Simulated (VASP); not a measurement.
Method: vdW-DF-cx, VASP's PBE PAW potentials (set 64) (plane waves; VASP 6.6.1).

VASP input:

File POSCAR:
```
EuO
1
   -0.0000000000     2.4563403313     2.4563403313
    2.4563403313    -0.0000000000     2.4563403313
    2.4563403313     2.4563403313    -0.0000000000
Eu O
1 1
Direct
  0.0000000000   0.0000000000   0.0000000000
  0.5000000000   0.5000000000   0.5000000000
```

**INCAR**
```
SYSTEM = EuO
PREC = Accurate
ENCUT = 520
EDIFF = 1E-6
NELM = 100
ALGO = Normal
LREAL = .FALSE.
LASPH = .TRUE.
ISMEAR = 0
SIGMA = 0.05
GGA = CX
LUSE_VDW = .TRUE.
AGGAC = 0.0
LMAXMIX = 6
LWAVE = .FALSE.
LCHARG = .FALSE.
IBRION = 2
ISIF = 3
NSW = 60
EDIFFG = -0.01
```

### KPOINTS
```
Automatic mesh
0
Gamma
8 8 8
0 0 0
```

POTCAR, in this order: Eu_2 O (PBE.64 set). Program: vasp_std.

Output of the run:

OSZICAR:
```
       N       E                     dE             d eps       ncg     rms          rms(c)
DAV:   1     0.983908310351E+02    0.98391E+02   -0.62880E+03   670   0.122E+03
DAV:   2    -0.288128657885E+01   -0.10127E+03   -0.95219E+02   934   0.330E+02
DAV:   3    -0.113250236803E+02   -0.84437E+01   -0.83011E+01  1010   0.973E+01
DAV:   4    -0.114441398751E+02   -0.11912E+00   -0.11863E+00  1046   0.101E+01
DAV:   5    -0.114446933869E+02   -0.55351E-03   -0.55340E-03   953   0.548E-01    0.180E+01
DAV:   6    -0.970462276477E+01    0.17401E+01   -0.12115E+01  1014   0.295E+01    0.179E+01
DAV:   7    -0.962243583496E+01    0.82187E-01   -0.48910E-01   996   0.675E+00    0.107E+01
DAV:   8    -0.962822510765E+01   -0.57893E-02   -0.84546E-02   977   0.384E+00    0.460E-01
DAV:   9    -0.962800617727E+01    0.21893E-03   -0.21984E-03   819   0.450E-01    0.159E-01
DAV:  10    -0.962827307451E+01   -0.26690E-03   -0.69520E-04   953   0.307E-01    0.793E-02
DAV:  11    -0.962827449077E+01   -0.14163E-05   -0.27019E-05  1012   0.654E-02    0.229E-02
DAV:  12    -0.962827783588E+01   -0.33451E-05   -0.49614E-06   704   0.206E-02    0.139E-03
DAV:  13    -0.962827789344E+01   -0.57556E-07   -0.86860E-08   481   0.347E-03
   1 F= -.96282779E+01 E0= -.96282779E+01  d E =-.962828E+01
```

File OUTCAR:
```
------------------------ aborting loop because EDIFF is reached ----------------------------------------
  FORCE on cell =-STRESS in cart. coord.  units (eV):
  Direction    XX          YY          ZZ          XY          YZ          ZX
  --------------------------------------------------------------------------------------
  Total       -0.0020056     -0.0020056     -0.0020056     -0.0000000     -0.0000000     -0.0000000
  in kB       -0.1084068     -0.1084068     -0.1084068     -0.0000000     -0.0000000     -0.0000000
  external PRESSURE =      -0.1084068 kB  Pullay stress =       0.0000000 kB
  volume of cell :       29.64
      direct lattice vectors                 reciprocal lattice vectors
     0.000000000  2.456340331  2.456340331    -0.203554855  0.203554855  0.203554855
     2.456340331  0.000000000  2.456340331     0.203554855 -0.203554855  0.203554855
     2.456340331  2.456340331  0.000000000     0.203554855  0.203554855 -0.203554855
  FREE ENERGIE OF THE ION-ELECTRON SYSTEM (eV)
  ---------------------------------------------------
  free  energy   TOTEN  =        -9.6282778934 eV

  energy  without entropy=       -9.6282778934  energy(sigma->0) =       -9.62827789

 reached required accuracy - stopping structural energy minimisation
```
(Selected blocks of OUTCAR.)

File OUTCAR:
```
 val. band max:        1.6492619308   @ k =   0.5000   0.5000   0.0000

 cond. band min:       4.2165335284   @ k =   0.5000   0.5000   0.0000


 Fermi energy:         1.9486347166

 k-point     1 :       0.0000    0.0000    0.0000
  band No.  band energies     occupation
      1     -13.7742      2.00000
      2     -12.5175      2.00000
      3     -12.5175      2.00000
      4     -12.5175      2.00000
      5       1.5423      2.00000
      6       1.5423      2.00000
      7       1.5423      2.00000
      8       6.3253      0.00000
      9       7.6591      0.00000
     10       7.6591      0.00000
     11       7.6591      0.00000

 k-point     2 :       0.1250    0.0000    0.0000
  band No.  band energies     occupation
      1     -14.3468      2.00000
      2     -12.5365      2.00000
      3     -12.5365      2.00000
      4     -12.0164      2.00000
      5       0.9997      2.00000
      6       1.2547      2.00000
      7       1.2547      2.00000
      8       7.1472      0.00000
      9       7.5269      0.00000
     10       8.0378      0.00000
     11       8.0378      0.00000

 k-point     3 :       0.2500    0.0000    0.0000
  band No.  band energies     occupation
      1     -15.1787      2.00000
      2     -12.5817      2.00000
      3     -12.5817      2.00000
      4     -11.3562      2.00000
      5      -0.0041      2.00000
      6       0.6545      2.00000
      7       0.6545      2.00000
      8       7.5941      0.00000
      9       8.9485      0.00000
     10       9.0744      0.00000
     11       9.0744      0.00000

 k-point     4 :       0.3750    0.0000    0.0000
  band No.  band energies     occupation
      1     -15.7837      2.00000
      2     -12.6256      2.00000
      3     -12.6256      2.00000
      4     -10.9201      2.00000
      5      -0.8067      2.00000
      6       0.1459      2.00000
      7       0.1459      2.00000
      8       8.1044      0.00000
      9      10.3770      0.00000
...
```

The 4f electrons are frozen in the core of the lanthanide potential, so 4f levels, which can set the real gap, and their magnetism are missing.

The compound is EuO in the rock salt structure. It was relaxed first, which changed the volume by -13 %. The start is the result of an earlier pass.
